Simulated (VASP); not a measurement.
Level of theory: RPBE GGA, VASP's PBE PAW potentials (set 64) (plane waves; VASP).

VASP input:

File POSCAR:
```
Sn
1
   -3.0097875652     3.0097875652     1.6161560707
    3.0097875652    -3.0097875652     1.6161560707
    3.0097875652     3.0097875652    -1.6161560707
Sn
2
Direct
  0.2500000000   0.7500000000   0.5000000000
  0.0000000000   0.0000000000   0.0000000000
```

### INCAR
```
SYSTEM=Sn
PREC=Accurate; ENCUT=520; LREAL=.False.
LASPH=.True.; ICHARG=11
EDIFF=1E-7; NELM=100; ALGO=Normal
LMAXMIX=4
ISMEAR=0; SIGMA=0.05
GGA=RP
LWAVE=.False.; LCHARG=.False.; LORBIT=11
```

### KPOINTS
```
k-points along high-symmetry lines
11
Line-mode
Reciprocal
  0.000000   0.000000   0.000000 ! GAMMA
 -0.000000   0.000000   0.500000 ! X

 -0.000000   0.000000   0.500000 ! X
 -0.500000   0.500000   0.500000 ! M

 -0.500000   0.500000   0.500000 ! M
  0.000000   0.000000   0.000000 ! GAMMA

  0.000000   0.000000   0.000000 ! GAMMA
  0.324380   0.324380  -0.324380 ! Z

 -0.324380   0.675620   0.324380 ! Z_0
 -0.500000   0.500000   0.500000 ! M

 -0.000000   0.000000   0.500000 ! X
  0.250000   0.250000   0.250000 ! P

  0.250000   0.250000   0.250000 ! P
  0.000000   0.500000  -0.000000 ! N

  0.000000   0.500000  -0.000000 ! N
  0.000000   0.000000   0.000000 ! GAMMA
```

POTCAR, in this order: Sn_d (PBE.64 set). Program: vasp_std. Read from the step before: CHGCAR.

The resulting files:

### OUTCAR
```
 ion  position               nearest neighbor table
   1  0.250  0.750  0.500-   2 3.12   2 3.12   2 3.12   2 3.12
   2  0.000  0.000  0.000-   1 3.12   1 3.12   1 3.12   1 3.12
  LATTYP: Found a body centered tetragonal cell.
 ALAT       =     6.0195751304
 C/A-ratio  =     0.5369668243
 Subroutine PRICEL returns:
 Original cell was already a primitive cell.
 Subroutine GETGRP returns: Found 16 space group operations
The static configuration has the point symmetry D_2d.
 The point group associated with its full space group is D_4h.
The dynamic configuration has the point symmetry D_2d.
 Subroutine INISYM returns: Found 16 space group operations
   k-points           NKPTS =     88   k-points in BZ     NKDIM =     88   number of bands    NBANDS=     18
   number of dos      NEDOS =    301   number of ions     NIONS =      2
   total plane-waves  NPLWV =  46656
   dimension x,y,z NGX =    36 NGY =   36 NGZ =   36
   dimension x,y,z NGXF=    72 NGYF=   72 NGZF=   72
   ions per type =               2
   PREC   = accura    normal or accurate (medium, high low for compatibility)
   ISTART =      0    job   : 0-new  1-cont  2-samecut
   ICHARG =     11    charge: 1-file 2-atom 10-const
   ISPIN  =      1    spin polarized calculation?
   LNONCOLLINEAR =      F non collinear calculations
   LSORBIT =      F    spin-orbit coupling
   INIWAV =      1    electr: 0-lowe 1-rand  2-diag
   ENCUT  =  520.0 eV  38.22 Ry    6.18 a.u.   8.47  8.47  8.47*2*pi/ulx,y,z
   NELM   =    100;   NELMIN=  2; NELMDL= -5     # of ELM steps
   EDIFF  = 0.1E-06   stopping-criterion for ELM
   LREAL  =      F    real-space projection
   NLSPLINE    = F    spline interpolate recip. space projectors
   LMAXMIX     =    4 max onsite mixed and CHGCAR
   VOSKOWN=      0    Vosko Wilk Nusair interpolation
   EDIFFG = 0.1E-05   stopping-criterion for IOM
   NSW    =      0    number of steps for IOM
   NBLOCK =      1;   KBLOCK =      1    inner block; outer block
   IBRION =     -1    ionic relax: 0-MD 1-quasi-New 2-CG
   NFREE  =      0    steps in history (QN), initial steepest desc. (CG)
   ISIF   =      2    stress and relaxation
   ISYM   =      2    0-nonsym 1-usesym 2-fastsym
...
```

OSZICAR:
```
       N       E                     dE             d eps       ncg     rms          rms(c)
DAV:   1     0.202897972652E+03    0.20290E+03   -0.15047E+04  3170   0.236E+03
DAV:   2     0.970838903206E+01   -0.19319E+03   -0.19067E+03  3172   0.454E+02
DAV:   3    -0.829642374936E+01   -0.18005E+02   -0.17845E+02  3710   0.141E+02
DAV:   4    -0.881848711875E+01   -0.52206E+00   -0.52047E+00  3642   0.260E+01
DAV:   5    -0.883873713426E+01   -0.20250E-01   -0.20249E-01  4294   0.470E+00
DAV:   6    -0.883921443952E+01   -0.47731E-03   -0.47730E-03  3816   0.589E-01
DAV:   7    -0.883923604991E+01   -0.21610E-04   -0.21609E-04  4350   0.111E-01
DAV:   8    -0.883923690641E+01   -0.85650E-06   -0.85713E-06  3852   0.166E-02
DAV:   9    -0.883923694735E+01   -0.40942E-07   -0.40857E-07  2636   0.298E-03
   1 F= -.88392369E+01 E0= -.88388365E+01  d E =-.800858E-03
```

### OUTCAR
```
 val. band max:        7.2907569695   @ k =   0.0000   0.0000   0.4500

 cond. band min:       7.3422630501   @ k =   0.1622   0.1622  -0.1622



 k-point     1 :       0.0000    0.0000    0.0000
  band No.  band energies     occupation
      1     -14.4367      2.00000
      2     -14.3898      2.00000
      3     -14.3444      2.00000
      4     -14.3366      2.00000
      5     -14.2157      2.00000
      6     -14.2157      2.00000
      7     -14.2078      2.00000
      8     -14.2078      2.00000
      9     -14.1423      2.00000
     10     -14.0525      2.00000
     11      -3.3887      2.00000
     12       3.2485      2.00000
     13       5.3560      2.00000
     14       5.3560      2.00000
     15      10.2027      0.00000
     16      12.9518      0.00000
     17      12.9518      0.00000
     18      13.7658      0.00000

 k-point     2 :       0.0000    0.0000    0.0500
  band No.  band energies     occupation
      1     -14.4350      2.00000
      2     -14.3900      2.00000
      3     -14.3453      2.00000
      4     -14.3353      2.00000
      5     -14.2164      2.00000
      6     -14.2149      2.00000
      7     -14.2075      2.00000
      8     -14.2072      2.00000
      9     -14.1432      2.00000
     10     -14.0542      2.00000
     11      -3.3679      2.00000
     12       3.0885      2.00000
     13       5.3806      2.00000
     14       5.4780      2.00000
     15      10.2996      0.00000
     16      12.7231      0.00000
     17      12.8213      0.00000
     18      13.8372      0.00000

 k-point     3 :       0.0000    0.0000    0.1000
  band No.  band energies     occupation
      1     -14.4301      2.00000
      2     -14.3906      2.00000
      3     -14.3481      2.00000
      4     -14.3314      2.00000
      5     -14.2186      2.00000
      6     -14.2126      2.00000
      7     -14.2064      2.00000
      8     -14.2055      2.00000
      9     -14.1460      2.00000
     10     -14.0592      2.00000
...
```

The density is held fixed in this step, so its total energy and stress have no physical meaning. Unless said otherwise, spin-orbit coupling is left out, though it shifts the bands of the heavy elements here.

The crystal is Sn in the beta structure, a metal: bands cross the Fermi level, so the "val. band max" and "cond. band min" in OUTCAR are only the highest filled and lowest empty states among the sampled k-points, and their difference is no band gap. It was relaxed first, which changed the volume by +8 %.
